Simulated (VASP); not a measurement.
Computed with PBE GGA, VASP's PBE PAW potentials (set 64) (plane waves; VASP).

Input for VASP

KPOINTS:
```
Automatic mesh
0
Gamma
6 6 1
0 0 0
```

**POSCAR**
```
TiSe2
1
    3.5433350000     0.0000000000     0.0000000000
   -1.7716680000     3.0686190000     0.0000000000
    0.0000000000     0.0000000000     7.9400090000
Ti Se
1 2
Direct
  0.0000000000   0.0000000000   0.5000000000
  0.3333330000   0.6666670000   0.6851390000
  0.6666670000   0.3333330000   0.3148610000
```

**INCAR**
```
ALGO = Normal
EDIFF = 1E-6
ENCUT = 300
GGA = PE
ISIF = 2
ISMEAR = 0
LASPH = T
LCHARG = F
LMAXMIX = 4
LREAL = F
LWAVE = F
NELM = 100
PREC = Accurate
SIGMA = 0.136
SYSTEM = TiSe2
```

POTCAR, in this order: Ti_sv Se (PBE.64 set). Program: vasp_std.

Output

**OUTCAR**
```
 ion  position               nearest neighbor table
   1  0.000  0.000  0.500-   2 2.52   3 2.52   3 2.52   2 2.52   3 2.52   2 2.52
   2  0.333  0.667  0.685-   1 2.52   1 2.52   1 2.52
   3  0.667  0.333  0.315-   1 2.52   1 2.52   1 2.52
  LATTYP: Found a hexagonal cell.
 ALAT       =     3.5433350000
 C/A-ratio  =     2.2408293317
 Subroutine PRICEL returns:
 Original cell was already a primitive cell.
 Subroutine GETGRP returns: Found 12 space group operations
The static configuration has the point symmetry D_3d.
The dynamic configuration has the point symmetry D_3d.
 Subroutine INISYM returns: Found 12 space group operations
 Subroutine IBZKPT returns following result:
 Found      7 irreducible k-points:

 Following reciprocal coordinates:
            Coordinates               Weight
  0.000000  0.000000  0.000000      1.000000
  0.166667 -0.000000  0.000000      6.000000
  0.333333  0.000000  0.000000      6.000000
  0.500000 -0.000000  0.000000      3.000000
  0.166667  0.166667  0.000000      6.000000
  0.333333  0.166667  0.000000     12.000000
  0.333333  0.333333  0.000000      2.000000
   k-points           NKPTS =      7   k-points in BZ     NKDIM =      7   number of bands    NBANDS=     16
   number of dos      NEDOS =    301   number of ions     NIONS =      3
   total plane-waves  NPLWV =  19200
   dimension x,y,z NGX =    20 NGY =   20 NGZ =   48
   dimension x,y,z NGXF=    40 NGYF=   40 NGZF=   96
   ions per type =               1   2
   PREC   = accura    normal or accurate (medium, high low for compatibility)
   ISTART =      0    job   : 0-new  1-cont  2-samecut
   ICHARG =      2    charge: 1-file 2-atom 10-const
   ISPIN  =      1    spin polarized calculation?
   LNONCOLLINEAR =      F non collinear calculations
   LSORBIT =      F    spin-orbit coupling
   INIWAV =      1    electr: 0-lowe 1-rand  2-diag
   ENCUT  =  300.0 eV  22.05 Ry    4.70 a.u.   5.00  5.00 11.21*2*pi/ulx,y,z
   NELM   =    100;   NELMIN=  2; NELMDL= -5     # of ELM steps
...
```

**OSZICAR**
```
       N       E                     dE             d eps       ncg     rms          rms(c)
DAV:   1     0.164000182032E+03    0.16400E+03   -0.93688E+03   240   0.971E+02
DAV:   2    -0.350614034485E+01   -0.16751E+03   -0.16557E+03   288   0.303E+02
DAV:   3    -0.204396878262E+02   -0.16934E+02   -0.16829E+02   368   0.873E+01
DAV:   4    -0.211350435720E+02   -0.69536E+00   -0.69509E+00   312   0.161E+01
DAV:   5    -0.211655456923E+02   -0.30502E-01   -0.30501E-01   336   0.245E+00    0.128E+01
DAV:   6    -0.194673884720E+02    0.16982E+01   -0.40937E+01   312   0.479E+01    0.111E+01
DAV:   7    -0.184403713729E+02    0.10270E+01   -0.25132E+01   336   0.339E+01    0.522E+00
DAV:   8    -0.181574610113E+02    0.28291E+00   -0.48218E+00   280   0.160E+01    0.226E+00
DAV:   9    -0.180874600590E+02    0.70001E-01   -0.48951E-01   280   0.547E+00    0.521E-01
DAV:  10    -0.180876915423E+02   -0.23148E-03   -0.30419E-02   312   0.122E+00    0.176E-01
DAV:  11    -0.180881407348E+02   -0.44919E-03   -0.92953E-03   288   0.665E-01    0.160E-01
DAV:  12    -0.180876463367E+02    0.49440E-03   -0.27679E-03   312   0.352E-01    0.438E-02
DAV:  13    -0.180876128271E+02    0.33510E-04   -0.18240E-04   328   0.750E-02    0.130E-02
DAV:  14    -0.180876057159E+02    0.71112E-05   -0.56282E-05   296   0.355E-02    0.867E-03
DAV:  15    -0.180876037964E+02    0.19196E-05   -0.82689E-06   280   0.211E-02    0.880E-03
DAV:  16    -0.180876025421E+02    0.12542E-05   -0.78384E-06   240   0.189E-02    0.192E-03
DAV:  17    -0.180876028229E+02   -0.28074E-06   -0.38392E-07   136   0.383E-03
   1 F= -.18087603E+02 E0= -.18081707E+02  d E =-.117924E-01
```

### OUTCAR
```
------------------------ aborting loop because EDIFF is reached ----------------------------------------
  FORCE on cell =-STRESS in cart. coord.  units (eV):
  Direction    XX          YY          ZZ          XY          YZ          ZX
  --------------------------------------------------------------------------------------
  Total        1.2823643      1.2823651      2.7131338     -0.0000002      0.0000000      0.0000000
  in kB       23.7982943     23.7983079     50.3507110     -0.0000039      0.0000000      0.0000000
  external PRESSURE =      32.6491044 kB  Pullay stress =       0.0000000 kB
  volume of cell :       86.33
      direct lattice vectors                 reciprocal lattice vectors
     3.543335000  0.000000000  0.000000000     0.282219999  0.162939792  0.000000000
    -1.771668000  3.068619000  0.000000000     0.000000000  0.325879492  0.000000000
     0.000000000  0.000000000  7.940009000     0.000000000  0.000000000  0.125944442
  FREE ENERGIE OF THE ION-ELECTRON SYSTEM (eV)
  ---------------------------------------------------
  free  energy   TOTEN  =       -18.0876028229 eV

  energy  without entropy=      -18.0758104301  energy(sigma->0) =      -18.08170663
```
(Selected blocks of OUTCAR.)

At this cut-off the stress carries a Pulay error, which pulls relaxed volumes low. The cell holds a wide vacuum, so values per volume refer to the whole cell.

The cell is a sheet with vacuum, built from a generated structure.
